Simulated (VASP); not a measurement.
# Ti2Au (Fm-3m) in VASP: single point with r2SCAN

Aim: the single point of Ti2Au with r2SCAN.

Program: VASP 6.6.1. These are calculated values, not measurements. Logs are shortened: lines on timing, memory, paths and dates and some standing lists are left out, and cuts for length are marked.

### Step 1. Starting point

Symmetry: Fm-3m, No. 225, cubic system. The conventional cell has a = 5.754 Å, b = 5.754 Å, c = 5.754 Å, α = 90.00°, β = 90.00°, γ = 90.00°. Au (site symmetry m-3m) has 8 Ti at 2.49 Å as nearest neighbours. Ti (site symmetry -43m) has 4 Au at 2.49 Å as nearest neighbours.

The cell was built by a generator and needn't be a form met in nature.

### Step 2. Single point, r2SCAN

The input, POSCAR:

```
Ti2Au
1.0
    0.0000000000      2.8767775100      2.8767775100
    2.8767775100      0.0000000000      2.8767775100
    2.8767775100      2.8767775100      0.0000000000
Au Ti
1 2
Direct
    0.0000000000      0.0000000000      0.0000000000
    0.2500000000      0.2500000000      0.2500000000
    0.7500000000      0.7500000000      0.7500000000
```

The input, INCAR.step1:

```
SYSTEM = Ti2Au
PREC = Accurate ; ENCUT = 520
ISMEAR = -1 ; SIGMA = 0.1
LREAL = .False. ; LASPH = .True.
NELM = 100 ; NBANDS = 24
GGA = PE ; ALGO = Normal
EDIFF = 1E-4 ; LWAVE = .True.
LCHARG = .False.
```

The input, INCAR.step2:

```
SYSTEM = Ti2Au
PREC = Accurate ; ENCUT = 520
EDIFF = 1E-6 ; ISMEAR = -1
SIGMA = 0.1 ; LREAL = .False.
LASPH = .True. ; NELM = 100
ALGO = Normal ; ISIF = 2
LWAVE = .False. ; LCHARG = .False.
METAGGA = R2SCAN ; LMIXTAU = .True.
NBANDS = 24 ; ISTART = 1
```

The input, KPOINTS:

```
regular mesh
0
Gamma
  10 10 10
  0 0 0
```

Potentials or basis: VASP PAW PBE potentials, release 64 (Au, Ti_sv).

Started as:

```sh
cat potpaw_PBE.64/Au/POTCAR potpaw_PBE.64/Ti_sv/POTCAR > POTCAR
cp INCAR.step1 INCAR
mpirun -np 1 vasp_std > vasp.out
cp INCAR.step2 INCAR
mpirun -np 1 vasp_std > vasp.out
```

OUTCAR:

```text
SYSTEM = Ti2Au
   PREC = Accurate
   ENCUT = 520
   EDIFF = 1E-6
   ISMEAR = -1
   LREAL = .False.
   LASPH = .True.
   NELM = 100
   ISIF = 2
   METAGGA = R2SCAN
   ISTART = 1

 ion  position               nearest neighbor table
   1  0.000  0.000  0.000-   3 2.49   3 2.49   3 2.49   2 2.49   3 2.49   2 2.49   2 2.49   2 2.49

   2  0.250  0.250  0.250-   1 2.49   1 2.49   1 2.49   1 2.49   3 2.88   3 2.88   3 2.88   3 2.88
                             3 2.88   3 2.88
   3  0.750  0.750  0.750-   1 2.49   1 2.49   1 2.49   1 2.49   2 2.88   2 2.88   2 2.88   2 2.88
                             2 2.88   2 2.88

  LATTYP: Found a face centered cubic cell.
 ALAT       =     5.7535550200

  Lattice vectors:

 A1 = (   0.0000000000,   2.8767775100,   2.8767775100)
 A2 = (   2.8767775100,   0.0000000000,   2.8767775100)
 A3 = (   2.8767775100,   2.8767775100,   0.0000000000)

Analysis of symmetry for initial positions (statically):
=====================================================================
 Subroutine PRICEL returns:
 Original cell was already a primitive cell.

 Routine SETGRP: Setting up the symmetry group for a
 face centered cubic supercell.

 Subroutine GETGRP returns: Found 48 space group operations
 (whereof 48 operations were pure point group operations)
 out of a pool of 48 trial point group operations.

The static configuration has the point symmetry O_h .

Analysis of symmetry for dynamics (positions and initial velocities):
=====================================================================
 Subroutine PRICEL returns:
 Original cell was already a primitive cell.

 Routine SETGRP: Setting up the symmetry group for a
 face centered cubic supercell.

 Subroutine GETGRP returns: Found 48 space group operations
 (whereof 48 operations were pure point group operations)
 out of a pool of 48 trial point group operations.

The dynamic configuration has the point symmetry O_h .

 Subroutine INISYM returns: Found 48 space group operations
 (whereof 48 operations are pure point group operations),
 and found     1 'primitive' translations

----------------------------------------------------------------------------------------

                                     Primitive cell

  volume of cell :      47.6156

  direct lattice vectors                    reciprocal lattice vectors
     0.000000000  2.876777510  2.876777510    -0.173805586  0.173805586  0.173805586
     2.876777510  0.000000000  2.876777510     0.173805586 -0.173805586  0.173805586
     2.876777510  2.876777510  0.000000000     0.173805586  0.173805586 -0.173805586

  length of vectors
     4.068377771  4.068377771  4.068377771     0.301040105  0.301040105  0.301040105

  position of ions in fractional coordinates (direct lattice)
     0.000000000  0.000000000  0.000000000
     0.250000000  0.250000000  0.250000000
     0.750000000  0.750000000  0.750000000

  ion indices of the primitive-cell ions
   primitive index   ion index
                 1           1
                 2           2
                 3           3

----------------------------------------------------------------------------------------

 KPOINTS: regular mesh

Automatic generation of k-mesh.
 Grid dimensions read from file:
 generate k-points for:   10   10   10

 Generating k-lattice:

  Cartesian coordinates                     Fractional coordinates (reciprocal lattice)
    -0.017380559  0.017380559  0.017380559     0.100000000  0.000000000  0.000000000
     0.017380559 -0.017380559  0.017380559     0.000000000  0.100000000  0.000000000
     0.017380559  0.017380559 -0.017380559     0.000000000  0.000000000  0.100000000

  Length of vectors
     0.030104011  0.030104011  0.030104011

  Shift w.r.t. Gamma in fractional coordinates (k-lattice)
     0.000000000  0.000000000  0.000000000

 Subroutine IBZKPT returns following result:
 ===========================================

 Found     47 irreducible k-points:

 Following reciprocal coordinates:
            Coordinates               Weight
  0.000000  0.000000  0.000000      1.000000
  0.100000  0.000000  0.000000      8.000000
  0.200000  0.000000  0.000000      8.000000
  0.300000  0.000000  0.000000      8.000000
  0.400000  0.000000  0.000000      8.000000
  0.500000  0.000000  0.000000      4.000000
[... 16 lines left out ...]
  0.300000  0.300000  0.000000      6.000000
  0.400000  0.300000  0.000000     24.000000
 [... further k-points ...]
   k-points           NKPTS =     47   k-points in BZ     NKDIM =     47   number of bands    NBANDS=     24
   number of dos      NEDOS =    301   number of ions     NIONS =      3
   total plane-waves  NPLWV =  27000
   dimension x,y,z NGX =    30 NGY =   30 NGZ =   30
   dimension x,y,z NGXF=    60 NGYF=   60 NGZF=   60
   ions per type =               1   2
   NGX,Y,Z   is equivalent  to a cutoff of  12.26, 12.26, 12.26 a.u.
   NGXF,Y,Z  is equivalent  to a cutoff of  24.52, 24.52, 24.52 a.u.
 SYSTEM =  Ti2Au
   PREC   = accura    normal or accurate (medium, high low for compatibility)
   ISTART =      1    job   : 0-new  1-cont  2-samecut
   ICHARG =      0    charge: 1-file 2-atom 10-const
   ISPIN  =      1    spin polarized calculation?
   LNONCOLLINEAR =      F non collinear calculations
   LSORBIT =      F    spin-orbit coupling
   LASPH  =      T    aspherical Exc in radial PAW
   ENCUT  =  520.0 eV  38.22 Ry    6.18 a.u.   7.56  7.56  7.56*2*pi/ulx,y,z
   NELM   =    100;   NELMIN=  2; NELMDL=  0     # of ELM steps
   EDIFF  = 0.1E-05   stopping-criterion for ELM
   LREAL  =      F    real-space projection
   EDIFFG = 0.1E-04   stopping-criterion for IOM
   NSW    =      0    number of steps for IOM
   IBRION =     -1    ionic relax: 0-MD 1-quasi-New 2-CG
   NFREE  =      0    steps in history (QN), initial steepest desc. (CG)
   ISIF   =      2    stress and relaxation
   ISYM   =      2    0-nonsym 1-usesym 2-fastsym
   POTIM  = 0.5000    time-step for ionic-motion
   TEBEG  =    0.0;   TEEND  =   0.0 temperature during run
   PSTRESS=    0.0 pullay stress
   NELECT =      35.0000    total number of electrons
   NUPDOWN=      -1.0000    fix difference up-down
   EMIN   =  10.00;   EMAX   =-10.00  energy-range for DOS
   EFERMI =   0.00;   METHOD = LEGACY
   ISMEAR =    -1;   SIGMA  =   0.10  broadening in eV -4-tet -1-fermi 0-gaus
   EFERMI_NEDOS =   21; number of points for ismear=-14 and -15
   IALGO  =     38    algorithm
   IMIX   =      4    mixing-type and parameters
     AMIX     =   0.40;   BMIX     =  1.00
     AMIX_MAG =   1.60;   BMIX_MAG =  1.00
  volume/ion in A,a.u.               =      15.87       107.11
  Fermi-wavevector in a.u.,A,eV,Ry     =   1.477456  2.791987 29.699836  2.182876
  Thomas-Fermi vector in A             =   2.591858
   LORBIT       =      0    0 simple, 1 ext, 2 COOP (PROOUT), +10 PAW based schemes
   METAGGA = R2SCAN    functional components
   LHFCALC =     F    Hartree Fock is set to
   AEXX    =    0.0000 exact exchange contribution
   IVDW    =     0    specifies the selected vdW correction
   LEPSILON=     F    determine dielectric tensor
   LRPA    =     F    only Hartree local field effects (RPA)
 non-spin polarized calculation
  energy-cutoff  :      520.00
  volume of cell :       47.62
 maximum number of plane-waves:      1307
   NGX = 15   NGY = 15   NGZ = 15

 number of electron      34.9999986 magnetization

 Free energy of the ion-electron system (eV)
  ---------------------------------------------------
  ext. energy  EPLUGINS =         0.00000000
  ---------------------------------------------------
  free energy    TOTEN  =       -74.93005182 eV

  energy without entropy =      -74.79396685  energy(sigma->0) =      -74.86200933

 E-fermi :  10.3553     XC(G=0): -13.0864

 val. band max:       10.3303421962   @ k =  -0.3000   0.4000   0.2000
 cond. band min:      10.3558838695   @ k =  -0.3000   0.2000   0.0000
 fundamental gap:      0.0255416734
 Fermi energy:        10.3553067578

 k-point     1 :       0.0000    0.0000    0.0000
  band No.  band energies     occupation
      1     -48.9636      2.00000
      2     -48.8106      2.00000
      3     -24.3599      2.00000
      4     -24.3598      2.00000
      5     -24.3598      2.00000
      6     -23.9976      2.00000
[... 16 lines left out ...]
     23      14.0976      0.00000
     24      14.0976      0.00000

 k-point     2 :       0.1000    0.0000    0.0000
  band No.  band energies     occupation
      1     -48.9595      2.00000
      2     -48.8144      2.00000
      3     -24.3512      2.00000
      4     -24.3512      2.00000
      5     -24.3496      2.00000
      6     -24.0117      2.00000
[... 16 lines left out ...]
     23      13.9769      0.00000
     24      13.9769      0.00000

 k-point     3 :       0.2000    0.0000    0.0000
  band No.  band energies     occupation
      1     -48.9476      2.00000
      2     -48.8250      2.00000
      3     -24.3259      2.00000
      4     -24.3259      2.00000
      5     -24.3218      2.00000
      6     -24.0494      2.00000
[... 16 lines left out ...]
     23      13.6537      0.00000
     24      13.6537      0.00000

 k-point     4 :       0.3000    0.0000    0.0000
  band No.  band energies     occupation
      1     -48.9298      2.00000
      2     -48.8414      2.00000
      3     -24.2867      2.00000
      4     -24.2866      2.00000
      5     -24.2837      2.00000
      6     -24.0993      2.00000
[... 16 lines left out ...]
     23      13.2263      0.00000
     24      13.2263      0.00000

 k-point     5 :       0.4000    0.0000    0.0000
  band No.  band energies     occupation
      1     -48.9082      2.00000
      2     -48.8619      2.00000
      3     -24.2429      2.00000
      4     -24.2375      2.00000
      5     -24.2375      2.00000
      6     -24.1495      2.00000
[... 451 lines left out ...]
 k-point    22 :      -0.2000    0.2000    0.0000
  band No.  band energies     occupation
      1     -48.9256      2.00000
      2     -48.8450      2.00000
      3     -24.3832      2.00000
      4     -24.2285      2.00000
      5     -24.2174      2.00000
      6     -24.1651      2.00000
[... 16 lines left out ...]
     23      13.2308      0.00000
     24      13.4912      0.00000

 k-point    23 :       0.3000    0.3000    0.0000
  band No.  band energies     occupation
      1     -48.9262      2.00000
      2     -48.8437      2.00000
      3     -24.3737      2.00000
      4     -24.3737      2.00000
      5     -24.3135      2.00000
      6     -24.0781      2.00000
[... 16 lines left out ...]
     23      13.2653      0.00000
     24      14.0357      0.00000

 k-point    24 :       0.4000    0.3000    0.0000
  band No.  band energies     occupation
      1     -48.9159      2.00000
      2     -48.8530      2.00000
      3     -24.3779      2.00000
      4     -24.3675      2.00000
      5     -24.3672      2.00000
      6     -24.0191      2.00000
[... 16 lines left out ...]
     23      13.1453      0.00000
     24      13.7120      0.00000

 [... further k-points ...]
[... 5 lines left out ...]
  --------------------------------------------------------------------------------------
  -------------------------------------------------------------------------------------
  Total       13.4441895     13.4441895     13.4441895      0.0000000     -0.0000000      0.0000000
  in kB      452.3726980    452.3726980    452.3726980      0.0000000     -0.0000000      0.0000000
  external PRESSURE =     452.3726980 kB  Pullay stress =       0.0000000 kB

 VOLUME and BASIS-vectors are now :
 -----------------------------------------------------------------------------
  energy-cutoff  :      520.00
  volume of cell :       47.62
      direct lattice vectors                 reciprocal lattice vectors
     0.000000000  2.876777510  2.876777510    -0.173805586  0.173805586  0.173805586
     2.876777510  0.000000000  2.876777510     0.173805586 -0.173805586  0.173805586
     2.876777510  2.876777510  0.000000000     0.173805586  0.173805586 -0.173805586

 POSITION                                       TOTAL-FORCE (eV/Angst)
 -----------------------------------------------------------------------------------
      0.00000      0.00000      0.00000        -0.000000     -0.000000     -0.000000
      1.43839      1.43839      1.43839        -0.000000     -0.000000     -0.000000
      4.31517      4.31517      4.31517         0.000000      0.000000      0.000000
 -----------------------------------------------------------------------------------
    total drift:                                0.000000     -0.000000      0.000000

  FREE ENERGIE OF THE ION-ELECTRON SYSTEM (eV)
  ---------------------------------------------------
  free  energy   TOTEN  =       -74.9300518171 eV

  energy  without entropy=      -74.7939668525  energy(sigma->0) =      -74.86200933
```

It took 2.9 min on 1 thread of Intel Xeon Platinum 8488C (Sapphire Rapids), shared host; peak memory 0.2 GiB.

What came out:

```
Free energy            : -74.9301 eV
Pressure               : 45.2 GPa
Band gap on the k mesh : none (metal or under the smearing width)
```

Caveat: the pressure on the cell as given is tens of GPa; the PAW data sets were made with another functional, which shifts forces and pressure a little. The run has no spin-orbit coupling, so splittings on Au are missing.
